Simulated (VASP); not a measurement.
**RbAgI2: structure and properties in VASP**

Wanted: the relaxed cell of RbAgI2 and its properties. The steps: rough relaxation of the start cell, relaxing cell and atoms (PBE + rVV10), density, ELF and potential (PBE + rVV10), bands along the symmetry lines (PBE + rVV10), density of states (PBE + rVV10), dielectric tensor and Born charges (PBE + rVV10) and field gradients at the nuclei (PBE + rVV10). The cell is invented: it takes the structure of COD entry 9008829, AgI (space group 216 there), with some of its atoms replaced by other elements, volume scaled by an estimate. It may not be a known or stable phase.

Calculated with VASP 6.6.1; PBE with rVV10; plane waves and PAW (I, Ag, Rb_sv); invented cell.

## Step 1: The structure

Before any relaxation, the start is as follows. Symmetry: P-4m2, No. 115, tetragonal system. Conventional cell: a = 4.821 Å, b = 4.821 Å, c = 6.819 Å, α = 90.00°, β = 90.00°, γ = 90.00°. Nearest to I lie 2 Rb at 2.95 Å and 2 Ag at 2.95 Å. Ag has 4 I at 2.95 Å nearest. Nearest to Rb lie 4 I at 2.95 Å. It derives from AgI. it takes the structure of COD entry 9008829, AgI (space group 216 there), with some of its atoms replaced by other elements, volume scaled by an estimate. Farther neighbours and most contacts between anions are not listed.

As a file:

```xyz
4
Lattice="4.8214 0.0000 0.0000 0.0000 4.8214 0.0000 0.0000 0.0000 6.8185" Properties=species:S:1:pos:R:3 pbc="T T T"
I     0.0000    2.4107    1.7046
I     2.4107    0.0000    5.1139
Ag    0.0000    0.0000    0.0000
Rb    2.4107    2.4107    3.4093
```

## Step 2: Rough relaxation of the start cell

The start is only an estimate, so a cheap relaxation brings it near a minimum before any careful run. PBE, the usual starting point, adds the gradient of the density. LUSE_VDW switches on a nonlocal correlation term for dispersion.

File INCAR:

```
SYSTEM = RbAgI2
PREC = Normal
ENCUT = 400
EDIFF = 1E-05
NELM = 60
ISMEAR = 0
SIGMA = 0.05
LREAL = .FALSE.
ALGO = Fast
GGA = PE
LUSE_VDW = .TRUE.
IVDW_NL = 2
BPARAM = 10
CPARAM = 0.0093
LASPH = .TRUE.
NBANDS = 23
LORBIT = 11
LWAVE = .FALSE.
LCHARG = .FALSE.
KPAR = 2
IBRION = 2
NSW = 40
ISIF = 3
EDIFFG = -0.04
```

File POSCAR:

```
RbAgI2
1.0
    4.8214320000      0.0000000000      0.0000000000
    0.0000000000      4.8214320000      0.0000000000
    0.0000000000      0.0000000000      6.8185350000
I Ag Rb
2 1 1
Direct
    0.0000000000      0.5000000000      0.2500000000
    0.5000000000      0.0000000000      0.7500000000
    0.0000000000      0.0000000000      0.0000000000
    0.5000000000      0.5000000000      0.5000000000
```

File KPOINTS:

```
Automatic mesh
0
Gamma
4 4 3
0 0 0
```

PAW data sets: I, Ag and Rb_sv (PBE family, release 64).

Launch:

```
> mpirun -np 2 vasp_std
```

The log of the run:

```text
[banner, memory and clock lines left out]
running    2 mpi-ranks, on    1 nodes
 distrk:  each k-point on    1 cores,    2 groups
 distr:  one band on    1 cores,    1 groups

 POSCAR found type information on POSCAR I AgRb
 POSCAR found :  3 types and       4 ions
|                                                                             |
|               ----> ADVICE to this user running VASP <----                  |
|                                                                             |
|     You have switched on vdW-DFT.                                           |
|     This routine was written and supplied by Jiri Klimes. We recommend      |
|     that you carefully read and cite the following publications:            |
|       J. Klimes, D.R. Bowler, A. Michelides                                 |
|          J. Phys.: Cond Matt. 22 022201 (2010)                              |
|       J. Klimes, D.R. Bowler, A. Michelides                                 |
|          Phys. Rev. B. 83, 195131 (2011)                                    |
|     and references therein.                                                 |
|                                                                             |

 LDA part: xc-table for (Slater+PW92), standard interpolation
 POSCAR, INCAR and KPOINTS ok, starting setup
 FFT: planning ... GRIDC
 FFT: planning ... GRID_SOFT
 FFT: planning ... GRID
 WAVECAR not read
 entering main loop
       N       E                     dE             d eps       ncg     rms          rms(c)
Total rVV10 correction in eV:      1.4303744    42.4271151
Total rVV10 correction in eV:      1.4303744    42.4271151
DAV:   1     0.185371104041E+03    0.18537E+03   -0.12405E+04   576   0.999E+02
DAV:   2     0.576919004499E+01   -0.17960E+03   -0.17202E+03   715   0.216E+02
DAV:   3    -0.674652976582E+01   -0.12516E+02   -0.12478E+02   861   0.568E+01
DAV:   4    -0.706786521844E+01   -0.32134E+00   -0.32116E+00   762   0.793E+00
DAV:   5    -0.707511801811E+01   -0.72528E-02   -0.72527E-02   794   0.100E+00    0.106E+01
Total rVV10 correction in eV:      1.4539658    42.4271208
Total rVV10 correction in eV:      1.4539658    42.4271208
RMM:   6    -0.670430066765E+01    0.37082E+00   -0.91934E-01   552   0.443E+00    0.675E+00
Total rVV10 correction in eV:      1.4876985    42.4271208
Total rVV10 correction in eV:      1.4876985    42.4271208
RMM:   7    -0.667575242612E+01    0.28548E-01   -0.39886E-01   552   0.229E+00    0.186E+00
Total rVV10 correction in eV:      1.5010143    42.4271208
Total rVV10 correction in eV:      1.5010143    42.4271208
RMM:   8    -0.668216783105E+01   -0.64154E-02   -0.34331E-02   580   0.877E-01    0.605E-01
Total rVV10 correction in eV:      1.5077043    42.4271208
Total rVV10 correction in eV:      1.5077043    42.4271208
RMM:   9    -0.668154815247E+01    0.61968E-03   -0.12581E-02   563   0.579E-01    0.210E-01
Total rVV10 correction in eV:      1.5088203    42.4271208
Total rVV10 correction in eV:      1.5088203    42.4271208
RMM:  10    -0.668151883585E+01    0.29317E-04   -0.21844E-03   616   0.289E-01    0.464E-02
Total rVV10 correction in eV:      1.5114444    42.4271208
Total rVV10 correction in eV:      1.5114444    42.4271208
RMM:  11    -0.668171613410E+01   -0.19730E-03   -0.68384E-04   639   0.120E-01    0.254E-02
Total rVV10 correction in eV:      1.5123764    42.4271208
Total rVV10 correction in eV:      1.5123764    42.4271208
RMM:  12    -0.668174685817E+01   -0.30724E-04   -0.23829E-04   599   0.750E-02    0.167E-02
Total rVV10 correction in eV:      1.5125860    42.4271208
Total rVV10 correction in eV:      1.5125860    42.4271208
RMM:  13    -0.668175460694E+01   -0.77488E-05   -0.10018E-04   540   0.397E-02    0.422E-03
Total rVV10 correction in eV:      1.5126413    42.4271208
Total rVV10 correction in eV:      1.5126413    42.4271208
RMM:  14    -0.668175836168E+01   -0.37547E-05   -0.41882E-05   408   0.214E-02
Total rVV10 correction in eV:      1.5126410    42.4271208
Total rVV10 correction in eV:      1.5126410    42.4271208
Total rVV10 correction in eV:      1.5126530    42.4271208
Total rVV10 correction in eV:      1.5126530    42.4271208
   1 F= -.66817584E+01 E0= -.66817584E+01  d E =-.668176E+01
 curvature:   0.00 expect dE= 0.000E+00 dE for cont linesearch  0.000E+00
 trial: gam= 0.00000 g(F)=  0.587E+00 g(S)=  0.142E+01 ort = 0.000E+00 (trialstep = 0.100E+01)
 search vector abs. value=  0.200E+01
 bond charge predicted
       N       E                     dE             d eps       ncg     rms          rms(c)
Total rVV10 correction in eV:      1.4916397    42.4271208
Total rVV10 correction in eV:      1.4916397    42.4271208
DAV:   1    -0.185962704435E+02   -0.11915E+02   -0.24788E+02   552   0.124E+02    0.298E+01
Total rVV10 correction in eV:      1.5560840    42.4271224
Total rVV10 correction in eV:      1.5560840    42.4271224
RMM:   2    -0.948414214550E+01    0.91121E+01   -0.22416E+01   554   0.311E+01    0.102E+01
Total rVV10 correction in eV:      1.5945522    42.4271218
Total rVV10 correction in eV:      1.5945522    42.4271218
RMM:   3    -0.813526110928E+01    0.13489E+01   -0.45404E+00   568   0.122E+01    0.866E+00
Total rVV10 correction in eV:      1.6302109    42.4271215
Total rVV10 correction in eV:      1.6302109    42.4271215
RMM:   4    -0.777672012275E+01    0.35854E+00   -0.11137E+00   557   0.467E+00    0.219E+00
Total rVV10 correction in eV:      1.6449856    42.4271215
Total rVV10 correction in eV:      1.6449856    42.4271215
RMM:   5    -0.775352754556E+01    0.23193E-01   -0.24770E-01   571   0.281E+00    0.141E+00
Total rVV10 correction in eV:      1.6551231    42.4271214
Total rVV10 correction in eV:      1.6551231    42.4271214
RMM:   6    -0.775816459862E+01   -0.46371E-02   -0.39170E-02   633   0.101E+00    0.248E-01
Total rVV10 correction in eV:      1.6583533    42.4271214
Total rVV10 correction in eV:      1.6583533    42.4271214
RMM:   7    -0.775924496210E+01   -0.10804E-02   -0.10762E-02   677   0.525E-01    0.159E-01
Total rVV10 correction in eV:      1.6602814    42.4271214
Total rVV10 correction in eV:      1.6602814    42.4271214
RMM:   8    -0.775957473350E+01   -0.32977E-03   -0.34189E-03   681   0.314E-01    0.381E-02
Total rVV10 correction in eV:      1.6604424    42.4271214
Total rVV10 correction in eV:      1.6604424    42.4271214
RMM:   9    -0.775972174815E+01   -0.14701E-03   -0.16082E-03   730   0.171E-01    0.319E-02
Total rVV10 correction in eV:      1.6606353    42.4271214
Total rVV10 correction in eV:      1.6606353    42.4271214
RMM:  10    -0.775979522848E+01   -0.73480E-04   -0.69800E-04   689   0.102E-01    0.895E-03
Total rVV10 correction in eV:      1.6606263    42.4271214
Total rVV10 correction in eV:      1.6606263    42.4271214
RMM:  11    -0.775983785121E+01   -0.42623E-04   -0.39926E-04   569   0.664E-02    0.120E-02
Total rVV10 correction in eV:      1.6605825    42.4271214
Total rVV10 correction in eV:      1.6605825    42.4271214
RMM:  12    -0.775985886179E+01   -0.21011E-04   -0.21613E-04   533   0.509E-02    0.374E-03
Total rVV10 correction in eV:      1.6606210    42.4271214
Total rVV10 correction in eV:      1.6606210    42.4271214
RMM:  13    -0.775987229962E+01   -0.13438E-04   -0.12628E-04   457   0.341E-02    0.157E-03
Total rVV10 correction in eV:      1.6606027    42.4271214
Total rVV10 correction in eV:      1.6606027    42.4271214
RMM:  14    -0.775987987948E+01   -0.75799E-05   -0.72188E-05   394   0.254E-02
Total rVV10 correction in eV:      1.6606018    42.4271214
Total rVV10 correction in eV:      1.6606018    42.4271214
Total rVV10 correction in eV:      1.6606017    42.4271214
Total rVV10 correction in eV:      1.6606017    42.4271214
   2 F= -.77598799E+01 E0= -.77598799E+01  d E =-.107812E+01
[... from here on, the cycles between the ionic steps are left out ...]
   3 F= -.78183114E+01 E0= -.78183114E+01  d E =-.113655E+01
   4 F= -.78183395E+01 E0= -.78183395E+01  d E =-.113658E+01
   5 F= -.79471581E+01 E0= -.79471581E+01  d E =-.128819E+00
   6 F= -.82134090E+01 E0= -.82134090E+01  d E =-.395069E+00
   7 F= -.75519440E+01 E0= -.75519440E+01  d E =0.266395E+00
   8 F= -.82361610E+01 E0= -.82361610E+01  d E =-.417822E+00
   9 F= -.82417129E+01 E0= -.82417129E+01  d E =-.423373E+00
  10 F= -.82681852E+01 E0= -.82681852E+01  d E =-.264723E-01
  11 F= -.82682568E+01 E0= -.82682568E+01  d E =-.265439E-01
  12 F= -.82682503E+01 E0= -.82682503E+01  d E =-.265374E-01
 curvature:  -1.13 expect dE=-0.597E-03 dE for cont linesearch -0.118E-05
 ZBRENT: accuracy reached
 trial: gam=-0.07327 g(F)=  0.165E-03 g(S)=  0.365E-03 ort = 0.225E-03 (trialstep = 0.200E+01)
 search vector abs. value=  0.757E-03
 bond charge predicted
       N       E                     dE             d eps       ncg     rms          rms(c)
Total rVV10 correction in eV:      1.6380046    42.4271064
Total rVV10 correction in eV:      1.6380046    42.4271064
DAV:   1    -0.827205975262E+01   -0.38047E-02   -0.16557E-01   566   0.249E+00    0.405E-01
Total rVV10 correction in eV:      1.6392381    42.4271061
Total rVV10 correction in eV:      1.6392381    42.4271061
RMM:   2    -0.826915455948E+01    0.29052E-02   -0.13969E-02   552   0.778E-01    0.163E-01
Total rVV10 correction in eV:      1.6398588    42.4271062
Total rVV10 correction in eV:      1.6398588    42.4271062
RMM:   3    -0.826886589229E+01    0.28867E-03   -0.19698E-03   556   0.234E-01    0.101E-01
Total rVV10 correction in eV:      1.6402718    42.4271062
Total rVV10 correction in eV:      1.6402718    42.4271062
RMM:   4    -0.826879183463E+01    0.74058E-04   -0.34305E-04   570   0.962E-02    0.459E-02
Total rVV10 correction in eV:      1.6405749    42.4271062
Total rVV10 correction in eV:      1.6405749    42.4271062
RMM:   5    -0.826878446428E+01    0.73704E-05   -0.12032E-04   578   0.568E-02    0.154E-02
Total rVV10 correction in eV:      1.6405744    42.4271062
Total rVV10 correction in eV:      1.6405744    42.4271062
RMM:   6    -0.826878450383E+01   -0.39552E-07   -0.21643E-05   372   0.279E-02
Total rVV10 correction in eV:      1.6406479    42.4271062
Total rVV10 correction in eV:      1.6406479    42.4271062
Total rVV10 correction in eV:      1.6406332    42.4271062
Total rVV10 correction in eV:      1.6406332    42.4271062
  13 F= -.82687845E+01 E0= -.82687845E+01  d E =-.534237E-03
 trial-energy change:   -0.000534  1 .order   -0.000607   -0.001028   -0.000187
 step:   2.4448(harm=  2.4448)  dis= 0.00977  next Energy=    -8.268878 (dE=-0.628E-03)
 reached required accuracy - stopping structural energy minimisation
```

Run time: 6.8 min. Hardware: 2 MPI ranks of AMD EPYC 7R43, shared host; peak memory 0.47 GiB.

The logs omit lines about the potential files and the build; timing stands in the text.

From OUTCAR (step 2):

```text
ion  position               nearest neighbor table
   1  0.000  0.500  0.250-   3 2.95   4 2.95   3 2.95   4 2.95
   2  0.500  0.000  0.750-   3 2.95   4 2.95   4 2.95   3 2.95
   3  0.000  0.000  0.000-   1 2.95   2 2.95   1 2.95   2 2.95
   4  0.500  0.500  0.500-   1 2.95   2 2.95   2 2.95   1 2.95

  LATTYP: Found a simple tetragonal cell.
 ALAT       =     4.8214320000
 C/A-ratio  =     1.4142136610

 Subroutine GETGRP returns: Found  8 space group operations
 (whereof  8 operations were pure point group operations)

The static configuration has the point symmetry D_2d.

 Found     12 irreducible k-points:

   k-points           NKPTS =     12   k-points in BZ     NKDIM =     12   number of bands    NBANDS=     23

   dimension x,y,z NGX =    24 NGY =   24 NGZ =   36
   dimension x,y,z NGXF=    48 NGYF=   48 NGZF=   72

   ENCUT  =  400.0 eV  29.40 Ry    5.42 a.u.   7.86  7.86 11.12*2*pi/ulx,y,z

   NELECT =      34.0000    total number of electrons

 k-points in reciprocal lattice and weights: Automatic mesh
   0.00000000  0.00000000  0.00000000       0.021
   0.25000000  0.00000000  0.00000000       0.083
   0.50000000  0.00000000  0.00000000       0.042
   0.25000000  0.25000000  0.00000000       0.083
   0.50000000  0.25000000  0.00000000       0.083
   0.50000000  0.50000000  0.00000000       0.021
   0.00000000  0.00000000  0.33333333       0.042
   0.25000000  0.00000000  0.33333333       0.167
   0.50000000  0.00000000  0.33333333       0.083
   0.25000000  0.25000000  0.33333333       0.167
   0.50000000  0.25000000  0.33333333       0.167
   0.50000000  0.50000000  0.33333333       0.042

 average (electrostatic) potential at core
       1 -94.4399       2 -94.4399       3 -76.8290       4 -38.0790

 E-fermi :   0.3701

 k-point     1 :       0.0000    0.0000    0.0000
  band No.  band energies     occupation
    ...
     13      -1.0003      2.00000
     14      -1.0003      2.00000
     15       0.1094      2.00000
     16       0.1113      2.00000
     17       0.1113      2.00000
     18       2.2825      0.00000
     19       4.0472      0.00000
     20       4.8422      0.00000
     21       5.7370      0.00000
     22       7.0599      0.00000
    ...

 k-point     2 :       0.2500    0.0000    0.0000
  band No.  band energies     occupation
    ...
     13      -1.2772      2.00000
     14      -0.7407      2.00000
     15      -0.4310      2.00000
     16       0.0192      2.00000
     17       0.1427      2.00000
     18       3.0924      0.00000
     19       4.5457      0.00000
     20       5.1893      0.00000
     21       5.8542      0.00000
     22       6.7898      0.00000
    ...

 k-point     3 :       0.5000    0.0000    0.0000
  band No.  band energies     occupation
    ...
     13      -1.5055      2.00000
     14      -0.6571      2.00000
     15      -0.3392      2.00000
     16      -0.2384      2.00000
     17       0.0454      2.00000
     18       3.7338      0.00000
     19       4.8449      0.00000
     20       5.1352      0.00000
     21       6.1944      0.00000
     22       6.7939      0.00000
    ...

  Total       -0.0325672     -0.0325672      0.0535341      0.0000000      0.0000000      0.0000000
  in kB       -0.2678230     -0.2678230      0.4402490      0.0000000      0.0000000      0.0000000
  external PRESSURE =      -0.0317990 kB  Pullay stress =       0.0000000 kB

  energy-cutoff  :      400.00
  volume of cell :      194.82
      direct lattice vectors                 reciprocal lattice vectors
     5.085294197  0.000000000 -0.000000000     0.196645457  0.000000000  0.000000000
     0.000000000  5.085294197  0.000000000     0.000000000  0.196645457  0.000000000
    -0.000000000  0.000000000  7.533734145     0.000000000  0.000000000  0.132736301

 POSITION                                       TOTAL-FORCE (eV/Angst)
 -----------------------------------------------------------------------------------
     -0.00000      2.54265      1.35319        -0.000000     -0.000000      0.011883
      2.54265      5.08529      6.18054         0.000000     -0.000000     -0.011883
      5.08529      5.08529      7.53373        -0.000000     -0.000000      0.000000
      2.54265      2.54265      3.76687         0.000000      0.000000      0.000000
 -----------------------------------------------------------------------------------
    total drift:                                0.000000      0.000000     -0.000000

  FREE ENERGIE OF THE ION-ELECTRON SYSTEM (eV)
  ---------------------------------------------------
  free  energy   TOTEN  =        -8.2687845038 eV

  energy  without entropy=       -8.2687845038  energy(sigma->0) =       -8.26878450

 reached required accuracy - stopping structural energy minimisation

 total charge
# of ion       s       p       d       tot
------------------------------------------
    1        1.496   2.797   0.014   4.307
    2        1.496   2.797   0.014   4.307
    3        0.280   0.188   9.295   9.763
    4        1.942   5.349   0.025   7.315
--------------------------------------------------
tot          5.214  11.131   9.348  25.693

[... 3 further parts left out ...]
```

CONTCAR:

```
RbAgI2
   1.00000000000000
     5.0852941967920318    0.0000000000000000   -0.0000000000000000
     0.0000000000000000    5.0852941967920318    0.0000000000000000
    -0.0000000000000000    0.0000000000000000    7.5337341447166546
  I               Ag              Rb
     2     1     1
Direct
     0.0000000000000000    0.5000000000000000    0.1796178483358611
     0.5000000000000000    1.0000000000000000    0.8203821516641387
     1.0000000000000000    1.0000000000000000    1.0000000000000000
     0.5000000000000000    0.5000000000000000    0.5000000000000000
```

The gap is read on the k-mesh alone, so it is an upper bound where the band edges lie off the mesh. This relaxation is a rough one on cheap settings, only to bring the start near its minimum. After so large a change of volume the plane waves of the start cell no longer fit, so the final stress carries a basis-set error. The run keeps the 8 symmetry operations of its start, so it cannot find a distortion of lower symmetry.

Step by step:

| step | energy less that of the first step (eV) | largest force (eV/Å) | pressure (GPa) | volume (Å³) |
| --- | --- | --- | --- | --- |
| 1 | 0.0000 | 2.4669 | 6.32 | 158.51 |
| 2 | -1.0781 | 1.2085 | 0.19 | 197.15 |
| 3 | -1.1366 | 0.9218 | -0.87 | 213.44 |
| 4 | -1.1366 | 0.9507 | -0.79 | 211.51 |
| 5 | -1.2654 | 0.8527 | -0.66 | 206.58 |
| 6 | -1.5317 | 0.4108 | 0.09 | 192.22 |
| 7 | -0.8702 | 1.5080 | 5.56 | 165.38 |
| 8 | -1.5544 | 0.2744 | 0.41 | 188.63 |
| 9 | -1.5600 | 0.1227 | 0.76 | 185.62 |
| 10 | -1.5864 | 0.0456 | 0.04 | 194.38 |
| 11 | -1.5865 | 0.0406 | 0.10 | 193.94 |
| 12 | -1.5865 | 0.0414 | 0.08 | 194.11 |
| 13 | -1.5870 | 0.0119 | 0.00 | 194.82 |

| conventional cell, symmetrised | before | after | change |
| --- | --- | --- | --- |
| a (Å) | 4.821 | 5.085 | +5.5 % |
| b (Å) | 4.821 | 5.085 | +5.5 % |
| c (Å) | 6.819 | 7.534 | +10.5 % |
| volume (Å³/atom) | 39.63 | 48.71 | +22.9 % |

The atoms that moved most (Å, as changes of fractional coordinates times the final cell):

| atom | dx | dy | dz | length |
| --- | --- | --- | --- | --- |
| I2 | 0.000 | 0.000 | 0.530 | 0.530 |
| I1 | 0.000 | 0.000 | -0.530 | 0.530 |

Final coordinates:

```xyz
4
Lattice="5.0853 0.0000 0.0000 0.0000 5.0853 0.0000 0.0000 0.0000 7.5337" Properties=species:S:1:pos:R:3 pbc="T T T"
I     0.0000    2.5426    1.3532
I     2.5426    0.0000    6.1805
Ag    0.0000    0.0000    0.0000
Rb    2.5426    2.5426    3.7669
```

A gap read on the k-mesh alone can miss the band edges.

This step gave:

```
electrons                       : 34
bands                           : 23
irreducible k-points            : 12
symmetry operations             : 8
free energy (TOTEN)             : -8.269 eV
Fermi energy                    : 0.3701 eV
pressure                        : -0.003180 GPa
metallic                        : no
valence top at k                : 0, 0, 0.3333
conduction bottom at k          : 0, 0, 0
least direct gap at k           : 0, 0, 0
SCF cycles over all ionic steps : 124
gap on the k-mesh               : 2.129 eV
least direct gap on the k-mesh  : 2.171 eV
```

It ends with a largest force of 0.012 eV/Å and a pressure of 0.00 GPa.

(Part 1 of 6 ends here.)

[Lines on the potential files, build, host, timing and source positions are cut from VASP's logs without a mark.]

[Logs are printed without paths, hosts, clocks, repeated set-up lines and the standing remarks that a program may print on its own settings, such as how far it seeks lower states.]

[Hosts, paths, dates, database ids (printed as entryN), source tags and the programs' standing remarks are cut or masked in the printed files.]

[A measured line is paired with the nearest computed mode of its activity, which favours agreement.]

[In band tables of VASP the shares of atoms and orbitals are scaled to a sum of 1 inside the atoms' spheres.]
